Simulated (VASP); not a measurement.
```
Al
1.0
    4.94278     0.00000     0.00000
    3.29519     3.68413     0.00000
    0.00000     0.00000    29.38608
Al
16
Direct
  0.75000   0.75000   0.26968
  0.05000   0.05000   0.30039
  0.35000   0.35000   0.33110
  0.65000   0.65000   0.36181
  0.95000   0.95000   0.39252
  0.25000   0.25000   0.42323
  0.55000   0.55000   0.45394
  0.85000   0.85000   0.48464
  0.15000   0.15000   0.51536
  0.45000   0.45000   0.54606
  0.75000   0.75000   0.57677
  0.05000   0.05000   0.60748
  0.35000   0.35000   0.63819
  0.65000   0.65000   0.66890
  0.95000   0.95000   0.69961
  0.25000   0.25000   0.73032
```

Level of theory: PBE GGA, VASP's PBE PAW potentials (set 64) (plane waves; VASP). Settings: PREC = Normal, EDIFF = 1E-5, 400 eV cut-off, 8×8×1 Γ-centred mesh, first-order Methfessel-Paxton smearing of 0.10 eV, potentials Al.

**Question.** The ions are relaxed. Predict the relaxed structure.

**Answer.** 
```
Al
1.0
    4.94278     0.00000     0.00000
    3.29519     3.68413     0.00000
    0.00000     0.00000    29.38608
Al
16
Direct
  0.74665   0.74665   0.27340
  0.04778   0.04778   0.29662
  0.35085   0.35085   0.33072
  0.64880   0.64880   0.36183
  0.95334   0.95334   0.39207
  0.25304   0.25304   0.42258
  0.55179   0.55179   0.45399
  0.85119   0.85119   0.48482
  0.14881   0.14881   0.51518
  0.44821   0.44821   0.54601
  0.74696   0.74696   0.57742
  0.04666   0.04666   0.60793
  0.35120   0.35120   0.63817
  0.64915   0.64915   0.66928
  0.95222   0.95222   0.70338
  0.25335   0.25335   0.72660
```

**Question.** How much energy does the relaxation gain?

**Answer.** The energy (σ→0) changes by -5.1 meV/atom, in 8 ionic steps.

The cell is a thin slab with vacuum, built from Al (fcc): (210) face.
